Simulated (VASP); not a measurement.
Input:

```xyz
2
Lattice="0.0000 3.1822 3.1822 3.1822 0.0000 3.1822 3.1822 3.1822 0.0000" Properties=species:S:1:pos:R:3 pbc="T T T"
Sn     0.0000     0.0000     0.0000
Sn     1.5911     1.5911     1.5911
```

Level of theory: r2SCAN meta-GGA, VASP's PBE PAW potentials (set 64) (plane waves; VASP). Numerical set-up: 500 eV cut-off, 7×7×7 Γ-centred mesh, Gaussian smearing of 0.050 eV, potentials Sn_d.

Energy and stress use the plane-wave basis of the starting cell.

Task: The ions, cell shape and volume at an external pressure of 10.0 GPa are relaxed. Which structure does the run end with?

Result: 
```xyz
2
Lattice="0.0000 3.1148 3.1148 3.1148 0.0000 3.1148 3.1148 3.1148 0.0000" Properties=species:S:1:pos:R:3 pbc="T T T"
Sn     0.0000     0.0000     0.0000
Sn     1.5574     1.5574     1.5574
```
Space group Fd-3m (227), at a tolerance of 0.03 Å.

Task: How do energy and volume change from the first to the last step?

Result: The energy (σ→0) changes by +91.3 meV/atom and the volume by -6.2 %, in 3 ionic steps.

| step | E(σ→0) (eV) | max force (eV/Å) | pressure (GPa) | volume (Å³) |
|---|---|---|---|---|
| 1 | -49.3861 | 0.000 | 4.97 | 64.45 |
| 2 | -48.7677 | 0.000 | 18.84 | 55.46 |
| 3 | -49.2036 | 0.000 | 9.90 | 60.44 |

The compound is Sn in the diamond structure, grey tin, stable below 13 °C at ambient pressure. This run relaxes it under an external pressure of 10 GPa, where denser phases of tin are stable and the diamond structure is hypothetical. Symmetry was kept, so distortions that lower it aren't found.
